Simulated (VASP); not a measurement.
Level of theory: PBE GGA, VASP's PBE PAW potentials (set 64) (plane waves; VASP).

The input files of a VASP run:

**INCAR**
```
SYSTEM  =  RuSe
PREC  =  Accurate
GGA  =  PE   ! PBE
LWAVE  =  .FALSE.
LCHARG  =  .FALSE.
ALGO  =  Normal   ! blocked Davidson
EDIFF  =  1E-7   ! SCF stop (eV)
LREAL  =  .FALSE.   ! projection in real space or not
ISMEAR  =  0   ! Gaussian
ENCUT  =  400
LASPH  =  .TRUE.
LORBIT  =  11
ICHARG  =  11
SIGMA  =  0.05   ! width (eV)
LMAXMIX  =  4   ! l cut-off of mixed one-centre charges
NELM  =  100   ! most electronic steps
```

File KPOINTS:
```
k-points along high-symmetry lines
15
Line-mode
Reciprocal
  0.000000   0.000000   0.000000 ! GAMMA
  0.500000   0.000000   0.500000 ! X

  0.500000   0.000000   0.500000 ! X
  0.625000   0.250000   0.625000 ! U

  0.375000   0.375000   0.750000 ! K
  0.000000   0.000000   0.000000 ! GAMMA

  0.000000   0.000000   0.000000 ! GAMMA
  0.500000   0.500000   0.500000 ! L

  0.500000   0.500000   0.500000 ! L
  0.500000   0.250000   0.750000 ! W

  0.500000   0.250000   0.750000 ! W
  0.500000   0.000000   0.500000 ! X
```

### POSCAR
```
RuSe
3.63410
  0.0000000000   0.7071067716   0.7071067716
  0.7071067716   0.0000000000   0.7071067716
  0.7071067716   0.7071067716   0.0000000000
Ru Se
1 1
Cart
  0.0000000000   0.0000000000   0.0000000000
  0.7071067716   0.7071067716   0.7071067716
```

POTCAR, in this order: Ru_pv Se (PBE.64 set). Program: vasp_std. Read from the step before: CHGCAR.

Output

**OSZICAR**
```
       N       E                     dE             d eps       ncg     rms          rms(c)
DAV:   1     0.117340067432E+03    0.11734E+03   -0.10159E+04  2760   0.112E+03
DAV:   2    -0.789068727631E+01   -0.12523E+03   -0.12250E+03  2976   0.306E+02
DAV:   3    -0.106075974698E+02   -0.27169E+01   -0.26788E+01  3012   0.464E+01
DAV:   4    -0.106308925317E+02   -0.23295E-01   -0.23268E-01  3334   0.415E+00
DAV:   5    -0.106312811860E+02   -0.38865E-03   -0.38865E-03  3100   0.405E-01
DAV:   6    -0.106313004478E+02   -0.19262E-04   -0.19261E-04  3640   0.643E-02
DAV:   7    -0.106313007706E+02   -0.32274E-06   -0.32324E-06  2800   0.600E-03
DAV:   8    -0.106313007845E+02   -0.13914E-07   -0.13655E-07  2284   0.790E-04
   1 F= -.10631301E+02 E0= -.10624565E+02  d E =-.134711E-01
```

OUTCAR:
```
 val. band max:        8.4100065098   @ k =   0.1607   0.1607   0.3214

 cond. band min:       8.4135558663   @ k =   0.5000   0.2857   0.7143



 k-point     1 :       0.0000    0.0000    0.0000
  band No.  band energies     occupation
      1     -33.4897      2.00000
      2     -33.4897      2.00000
      3     -33.4897      2.00000
      4      -6.8736      2.00000
      5       6.5627      2.00000
      6       6.5627      2.00000
      7       6.5628      2.00000
      8       6.6958      2.00000
      9       6.6958      2.00000
     10       7.1943      2.00000
     11       7.1943      2.00000
     12       7.1943      2.00000
     13      12.2496      0.00000
     14      18.2427      0.00000

 k-point     2 :       0.0357    0.0000    0.0357
  band No.  band energies     occupation
      1     -33.4903      2.00000
      2     -33.4899      2.00000
      3     -33.4899      2.00000
      4      -6.8529      2.00000
      5       6.2117      2.00000
      6       6.4465      2.00000
      7       6.4465      2.00000
      8       6.5442      2.00000
      9       6.7032      2.00000
     10       7.3277      2.00000
     11       7.3278      2.00000
     12       7.6181      2.00000
     13      12.3933      0.00000
     14      18.2122      0.00000

 k-point     3 :       0.0714    0.0000    0.0714
  band No.  band energies     occupation
      1     -33.4919      2.00000
      2     -33.4906      2.00000
      3     -33.4906      2.00000
      4      -6.7917      2.00000
      5       5.5308      2.00000
      6       6.2294      2.00000
      7       6.2294      2.00000
      8       6.4901      2.00000
      9       6.7250      2.00000
     10       7.5938      2.00000
     11       7.5938      2.00000
     12       8.1257      2.00000
     13      12.8149      0.00000
     14      18.1359      0.00000

 k-point     4 :       0.1071    0.0000    0.1071
  band No.  band energies     occupation
      1     -33.4945      2.00000
...
```

The density is held fixed in this step, so its total energy and stress have no physical meaning. This run, without spin polarisation, gives a metal: the printed band maximum and minimum are only the sampled levels on either side of the Fermi level, not the edges of a gap.

The structure was generated: RuSe was put into the rock salt type (Fm-3m), which need not be its known phase. It was relaxed first, which changed the volume by -28 %.
